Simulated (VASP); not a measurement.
Computed with PBE GGA, VASP's PBE PAW potentials (set 64) (plane waves; VASP).

Input for VASP

### INCAR
```
SYSTEM = FeS2
PREC = Accurate
ENCUT = 300
EDIFF = 1E-6
NELM = 100
ALGO = Normal
LREAL = .FALSE.
LASPH = .TRUE.
ISMEAR = -1
SIGMA = 0.01
GGA = PE
LMAXMIX = 4
LWAVE = .FALSE.
LCHARG = .FALSE.
ISIF = 2
```

File KPOINTS:
```
Automatic mesh
0
Gamma
4 3 5
0 0 0
```

**POSCAR**
```
FeS2
10.793060
  0.4100431203   0.0000000000   0.0000000000
  0.0000000000   0.5000000000   0.0000000000
  0.0000000000   0.0000000000   0.3129511001
Fe S
2 4
Direct
  0.5000000000   0.5000000000   0.5000000000
  0.0000000000   0.0000000000   0.0000000000
  0.2995900000   0.8781800000   0.5000000000
  0.7004100000   0.1218200000   0.5000000000
  0.7995900000   0.6218200000   0.0000000000
  0.2004100000   0.3781800000   0.0000000000
```

POTCAR, in this order: Fe S (PBE.64 set). Program: vasp_std.

Output

OUTCAR:
```
 ion  position               nearest neighbor table
   1  0.500  0.500  0.500-   3 2.23   4 2.23   5 2.25   6 2.25   5 2.25   6 2.25
   2  0.000  0.000  0.000-   5 2.23   6 2.23   3 2.25   4 2.25   3 2.25   4 2.25
   3  0.300  0.878  0.500-   4 2.21   1 2.23   2 2.25   2 2.25
   4  0.700  0.122  0.500-   3 2.21   1 2.23   2 2.25   2 2.25
   5  0.800  0.622  0.000-   6 2.21   2 2.23   1 2.25   1 2.25
   6  0.200  0.378  0.000-   5 2.21   2 2.23   1 2.25   1 2.25
  LATTYP: Found a simple orthorhombic cell.
 ALAT       =     3.3777000000
 B/A-ratio  =     1.3102466175
 C/A-ratio  =     1.5976936969
 Subroutine PRICEL returns:
 Original cell was already a primitive cell.
 Subroutine GETGRP returns: Found  8 space group operations
The static configuration has the point symmetry C_2h.
 The point group associated with its full space group is D_2h.
The dynamic configuration has the point symmetry C_2h.
 Subroutine INISYM returns: Found  8 space group operations
 Subroutine IBZKPT returns following result:
 Found     18 irreducible k-points:

 Following reciprocal coordinates:
            Coordinates               Weight
  0.000000  0.000000  0.000000      1.000000
  0.250000  0.000000  0.000000      2.000000
  0.500000  0.000000  0.000000      1.000000
  0.000000  0.333333  0.000000      2.000000
  0.250000  0.333333  0.000000      4.000000
  0.500000  0.333333  0.000000      2.000000
  0.000000  0.000000  0.200000      2.000000
  0.250000  0.000000  0.200000      4.000000
  0.500000  0.000000  0.200000      2.000000
  0.000000  0.333333  0.200000      4.000000
  0.250000  0.333333  0.200000      8.000000
  0.500000  0.333333  0.200000      4.000000
  0.000000  0.000000  0.400000      2.000000
  0.250000  0.000000  0.400000      4.000000
  0.500000  0.000000  0.400000      2.000000
  0.000000  0.333333  0.400000      4.000000
  0.250000  0.333333  0.400000      8.000000
...
```

**OSZICAR**
```
       N       E                     dE             d eps       ncg     rms          rms(c)
DAV:   1     0.259310605549E+03    0.25931E+03   -0.12909E+04   864   0.111E+03
DAV:   2    -0.333736054411E+01   -0.26265E+03   -0.25782E+03   864   0.323E+02
DAV:   3    -0.377488185213E+02   -0.34411E+02   -0.33874E+02  1320   0.113E+02
DAV:   4    -0.392101503418E+02   -0.14613E+01   -0.14536E+01  1216   0.258E+01
DAV:   5    -0.392510060152E+02   -0.40856E-01   -0.40814E-01  1200   0.402E+00    0.277E+01
DAV:   6    -0.481108045115E+02   -0.88598E+01   -0.12901E+02  1328   0.130E+02    0.351E+01
DAV:   7    -0.357119473333E+02    0.12399E+02   -0.63361E+01  1344   0.133E+02    0.979E+00
DAV:   8    -0.362655959188E+02   -0.55365E+00   -0.72216E+00   928   0.147E+01    0.550E+00
DAV:   9    -0.360845256809E+02    0.18107E+00   -0.69764E-01  1312   0.998E+00    0.176E+00
DAV:  10    -0.360767236066E+02    0.78021E-02   -0.16781E-01  1416   0.335E+00    0.536E-01
DAV:  11    -0.360757589605E+02    0.96465E-03   -0.11950E-02  1368   0.106E+00    0.229E-01
DAV:  12    -0.360755692371E+02    0.18972E-03   -0.96895E-04  1184   0.204E-01    0.116E-01
DAV:  13    -0.360755118430E+02    0.57394E-04   -0.25185E-04  1448   0.116E-01    0.382E-02
DAV:  14    -0.360755097929E+02    0.20501E-05   -0.26557E-05  1464   0.433E-02    0.158E-02
DAV:  15    -0.360755116330E+02   -0.18400E-05   -0.23481E-06   768   0.173E-02    0.559E-03
DAV:  16    -0.360755116193E+02    0.13687E-07   -0.53361E-07   680   0.854E-03
   1 F= -.36075512E+02 E0= -.36075512E+02  d E =-.357153E-13
```

### OUTCAR
```
------------------------ aborting loop because EDIFF is reached ----------------------------------------
  FORCE on cell =-STRESS in cart. coord.  units (eV):
  Direction    XX          YY          ZZ          XY          YZ          ZX
  --------------------------------------------------------------------------------------
  Total        0.5041896      0.5773381      0.2311187      0.0000000      0.0000000      0.0000000
  in kB       10.0137025     11.4665029      4.5902460      0.0000000      0.0000000      0.0000000
  external PRESSURE =       8.6901505 kB  Pullay stress =       0.0000000 kB
  volume of cell :       80.67
      direct lattice vectors                 reciprocal lattice vectors
     4.425620000  0.000000000  0.000000000     0.225957041  0.000000000  0.000000000
     0.000000000  5.396530000  0.000000000     0.000000000  0.185304260  0.000000000
     0.000000000  0.000000000  3.377700000     0.000000000  0.000000000  0.296059449
  FREE ENERGIE OF THE ION-ELECTRON SYSTEM (eV)
  ---------------------------------------------------
  free  energy   TOTEN  =       -36.0755116193 eV

  energy  without entropy=      -36.0755116193  energy(sigma->0) =      -36.07551162
```
(Selected blocks of OUTCAR.)

At this cut-off the stress carries a Pulay error, which pulls relaxed volumes low.

The structure comes from a computed database's FeS2 entry (Pnnm); how it stands against other phases isn't given here. The cell was not relaxed at this level. The run is not spin-polarised, so no magnetic state was tried.
